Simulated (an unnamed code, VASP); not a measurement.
# TiTeS in two plane-wave programs, part 3 of 3

Wanted: the spread between two codes on one cell, functional and k mesh. The cell is taken from a series of runs on this material, whose earlier steps may have relaxed, scaled, displaced or heated it; both programs get it as it stands.

VASP 6.6.1 and the unnamed code.

So far: The starting structure; the unnamed code: zone-centre phonons, PBEsol, pair 1; VASP: zone-centre phonons, PBEsol, pair 1; Side by side.

## (5) the unnamed code: zone-centre phonons, PBEsol, pair 2

Level of this step: the unnamed code beside VASP: Kohn-Sham DFT, plane waves, PBEsol (unnamed code).

Second derivatives magnify differences that forces hide, and they need a tight electronic threshold.

The cell is taken from a series of runs on this material, whose earlier steps may have relaxed, scaled, displaced or heated it; both programs get it as it stands.

File input.yaml:

```yaml
crystal:
  lattice:
    - [3.4149973707, 0.0, 0.0]
    - [-1.7074986854, 3.0489427598, 0.0]
    - [0.0, 0.0, 30.0]
  atoms:
    - { symbol: Ti, position: [0.0006288273, 0.0012576547, 0.3394113809] }
    - { symbol: S, position: [0.3303563507, 0.6607127014, 0.3815959099] }
    - { symbol: Te, position: [0.669014822, 0.338029644, 0.2756593761] }
  periodic: [true, true, false]
kpoints:
  mp_grid: { grid: [15, 15, 1] }
hamiltonian:
  xc: pbesol
  pseudopotentials: { kind: paw, paw: { folder: soft_1 }, xc_functional: pbe }
scf:
  occupations: { method: methfessel_paxton, width: 0.2 }
output:
  eigenvalues: true
phonons:
  method: dfpt
```

Run with:

```console
dft run input.yaml --threads 4 --pin off --max-ram 16384MiB --backend cpu --events-out ev --progress --plain --runs-dir out
```

Numbers of over 12 decimals in the logs are rounded to 6 here.

Log:

```text
zone centre: on kpoints.mp_grid the ground state, and the responses unless they are solved on pairs of k-points, stand on 64 of the mesh's 225 k-points, reduced under 2 symmetry operations, with k and −k counted as one. Each operation leaves every solved displacement unchanged or reverses it
[...]
Crystal: 3 atoms, lattice volume = 312.364 Å³
[...]
k-point 63: bands = [... 13 lower, -8.2961, -8.1472, -7.1567, -6.8448, -4.4479, -3.7181, -3.2093, -2.4157, ... 4 higher]
  ° read free of the cell's end (the report's vacuum.weakly_bound_levels)
[...]
ASR residual: 6.057e-5 → 0.000e0 eV/Å²; symmetrization residual: 1.817e-5 eV/Å²
  ASR residual per site (eV/Å²): 6.06e-5 4.90e-5 1.36e-5
  Γ frequencies (cm⁻¹): 0.00 0.00 0.00 120.34 122.75 206.69 270.57 279.06 382.64
[...]
[key lines of the parts left out:]
SCF converged after 12 iterations
Free energy (F): -10263.478986 eV
Fermi energy:    -4.851340 eV
```

Wall time 2.7 min (4 threads of Arm Neoverse V1, shared host); peak memory 1.8 GiB.

## (6) VASP: zone-centre phonons, PBEsol, pair 2

The same cell, functional, mesh and smearing now go to VASP, with its own data sets.

File INCAR:

```
SYSTEM = TiTeS
PREC = Accurate
ENCUT = 500
EDIFF = 1E-08
NELM = 120
ISMEAR = 1
SIGMA = 0.2
LREAL = .FALSE.
ALGO = Normal
GGA = PS
NBANDS = 18
LASPH = .TRUE.
LORBIT = 11
LWAVE = .FALSE.
LCHARG = .FALSE.
ISIF = 2
IBRION = 8
GGA_COMPAT = .FALSE.
NELMDL = -8
KPAR = 2
```

File POSCAR:

```
TiTeS
1.0
    3.4149973707      0.0000000000      0.0000000000
   -1.7074986854      3.0489427598      0.0000000000
    0.0000000000      0.0000000000     30.0000000000
Ti S Te
1 1 1
Direct
    0.0006288273      0.0012576547      0.3394113809
    0.3303563506      0.6607127014      0.3815959099
    0.6690148220      0.3380296440      0.2756593761
```

File KPOINTS:

```
Automatic mesh
0
Gamma
15 15 1
0 0 0
```

The projector-augmented-wave data sets are Ti_sv, S and Te (PBE family, release 64).

Run with:

```console
mpirun -np 2 vasp_std
```

Log:

```text
[banner, memory and clock lines left out]
running    2 mpi-ranks, on    1 nodes
[...]
[... a notice as in an earlier step ...]

 LDA part: xc-table for (Slater+PW92), standard interpolation
 POSCAR, INCAR and KPOINTS ok, starting setup
[...]
entering main loop
       N       E                     dE             d eps       ncg     rms          rms(c)
DAV:   1     0.163598798722E+03    0.16360E+03   -0.10334E+04  2816   0.968E+02
DAV:   2     0.181270064846E+01   -0.16179E+03   -0.15804E+03  3060   0.236E+02
DAV:   3    -0.206921381203E+02   -0.22505E+02   -0.22389E+02  4070   0.810E+01
DAV:   4    -0.218178945914E+02   -0.11258E+01   -0.11212E+01  3224   0.181E+01
[...]
DAV:  31    -0.193105245482E+02   -0.14007E-06   -0.35287E-10  1918   0.130E-04    0.838E-05
DAV:  32    -0.193105246235E+02   -0.75297E-07   -0.32875E-10  2034   0.895E-05    0.654E-05
DAV:  33    -0.193105246325E+02   -0.90517E-08    0.24879E-10  1614   0.367E-05
   1 F= -.19310525E+02 E0= -.19311304E+02  d E =0.233740E-02
[...]
RMM:  13    -0.375573838180E-01   -0.33761E-07    0.18077E-07  6229   0.153E-04    0.133E-05
RMM:  14    -0.375573970924E-01   -0.13274E-07    0.84827E-08  6220   0.856E-05    0.562E-06
RMM:  15    -0.375574010474E-01   -0.39549E-08    0.56438E-08  6158   0.488E-05    0.290E-06
 first order change of Fermi-energy  -0.37891E-01
 force on displaced ion       3 direction 2 :   0.000  -2.744   0.171
 Linear response progress:
  Degree of freedom:   9/  9
       N       E                     dE             d eps       ncg     rms          rms(c)
RMM:   1    -0.904051590457E-01   -0.90405E-01    0.21807E-02  5449   0.124E+00
RMM:   2    -0.880689953441E-01    0.23362E-02   -0.50809E-03  4795   0.356E-01    0.118E-01
RMM:   3    -0.881976221371E-01   -0.12863E-03   -0.10016E-03  4665   0.193E-01    0.101E-01
RMM:   4    -0.881881857026E-01    0.94364E-05   -0.35114E-04  4794   0.134E-01    0.637E-02
[...]
RMM:  18    -0.882615078354E-01   -0.41616E-07   -0.28866E-07  5704   0.957E-05    0.353E-05
RMM:  19    -0.882615401422E-01   -0.32307E-07   -0.13500E-07  5785   0.569E-05    0.208E-05
RMM:  20    -0.882615369611E-01    0.31812E-08   -0.69466E-08  5378   0.424E-05    0.707E-06
 first order change of Fermi-energy  -0.86602E+00
 force on displaced ion       3 direction 3 :  -0.000   0.164  -8.870
 Linear response finished
```

OUTCAR, selected parts (step 6):

```text
  Total        1.1696097      0.3635376      0.0506111     -0.0000000     -0.0008038      0.0000000
  in kB        5.9991626      1.8646575      0.2595943     -0.0000000     -0.0041228      0.0000000
  external PRESSURE =       2.7078048 kB  Pullay stress =       0.0000000 kB

 POSITION                                       TOTAL-FORCE (eV/Angst)
 -----------------------------------------------------------------------------------
     -0.00000      0.00383     10.18234         0.000000     -0.000324      0.003227
     -0.00000      2.01448     11.44788         0.000000     -0.000109      0.020417
      1.70750      1.03063      8.26978        -0.000000      0.000432     -0.023644
 -----------------------------------------------------------------------------------
    total drift:                                0.000000      0.000039     -0.000024

[... 2 further parts left out ...]
```

## (7) Differences

What differs besides the data sets and the points named for the pairs above, as far as they apply: the data sets hold 34 valence electrons in the unnamed code (on its PAW soft_1 files) and 24 in VASP. Total energies have different zeros and are not compared.

Both answers:

```csv
quantity,unnamed code,VASP,difference
optical mode 1 (cm⁻¹),120.3,120.6,-0.20 %
optical mode 2 (cm⁻¹),122.8,123.1,-0.26 %
optical mode 3 (cm⁻¹),206.7,206.9,-0.08 %
optical mode 4 (cm⁻¹),270.6,271.4,-0.31 %
optical mode 5 (cm⁻¹),279.1,280.1,-0.36 %
optical mode 6 (cm⁻¹),382.6,383.2,-0.14 %
```

Modes are paired by rising frequency, not by their patterns, so a pair may set unlike modes beside each other; they are those without the splitting of longitudinal modes. Where the cell holds vacuum, a pressure given here is an average over it and none of the material.

## (8) Outcome

| Quantity | Value |
| --- | --- |
| r.m.s. difference of the optical zone-centre modes, each program's sorted by frequency (zone-centre phonons, PBEsol, pair 1) | 0.47 cm⁻¹ |
| r.m.s. difference of the optical zone-centre modes, each program's sorted by frequency (zone-centre phonons, PBEsol, pair 2) | 0.61 cm⁻¹ |

What this shows: The r.m.s. difference of the optical zone-centre modes, each program's sorted by frequency is 0.47 cm⁻¹ (zone-centre phonons, PBEsol, pair 1). The data sets hold unlike numbers of valence electrons (34 in the unnamed code and 24 in VASP), so part of the differences may come from the potentials. How closely two codes agree says nothing of how well the functional describes the real material.

[Lines on the potential files, build, host, timing and source positions are cut from VASP's logs without a mark.]

[Logs are printed without paths, hosts, clocks, repeated set-up lines and the standing remarks that a program may print on its own settings, such as how far it seeks lower states.]

[Hosts, paths, dates, database ids (printed as entryN), source tags and the programs' standing remarks are cut or masked in the printed files.]

[VASP runs that did not converge can be left out without a line of their own.]
